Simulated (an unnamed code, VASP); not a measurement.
# Two plane-wave programs on MgBe

```
Be Mg
1.0
     3.06245    0.00000    0.00000
     0.00000    3.06245    0.00000
     0.00000    0.00000    3.06245
Be Mg
1 1
Direct
  0.50000 0.50000 0.50000
  0.00000 0.00000 0.00000
```

The cell was built by a generator and needn't be a form met in nature.

Alike in both runs: functional PBE; dispersion D4; k mesh 6 × 6 × 6; no spin polarisation.

The unnamed code relaxed the structure, and its values are those at the end. VASP's run is a single point on that final structure, the one shown.

|  | VASP | unnamed code |
| --- | --- | --- |
| version | VASP 6.6.1 | unnamed code |
| potentials or method | VASP PAW PBE potentials, release 64 (Be, Mg) | PAW plane waves |
| plane-wave cutoff (eV) | 520 | 420 |
| occupations | fermi-dirac, width 0.1 eV | fermi-dirac |
| valence electrons in the cell | 4 | 12 |

```tsv
	VASP	unnamed code	unnamed code less VASP
gap on the k mesh at the Fermi level (eV)	none	none	-
pressure (GPa)	-0.1	0.0	+0.10
dispersion energy (meV/atom)	-93.9	-93.9	-0.06
```

A gap of «none» marks a metal or a gap that the smearing closes. The two sets of potentials don't hold the same shells in valence. The unnamed code warned: «relaxed_geometry_near_dispersion_switch».

Caveats: pairwise dispersion overbinds metals, which lowers pressure and volume.

How long it took:

|  | unnamed code | VASP |
| --- | --- | --- |
| wall time | 2.9 s | not given |
| run on | 1 thread | 1 core |
| processor | Arm Neoverse V2 | AMD EPYC 9R45 (Zen 5) |
| launch command | `dft run input.yaml --threads 1 --pin off --max-ram 2560MiB --backend cpu --events-out ev --progress --plain --runs-dir out` | `mpirun -np 1 vasp_std > vasp.out` |

Each run was timed once on a host shared with other jobs, which can slow it. The unnamed code's time covers its whole relaxation, of 4 steps. The unnamed code was a development build. These times show the scale of the cost.
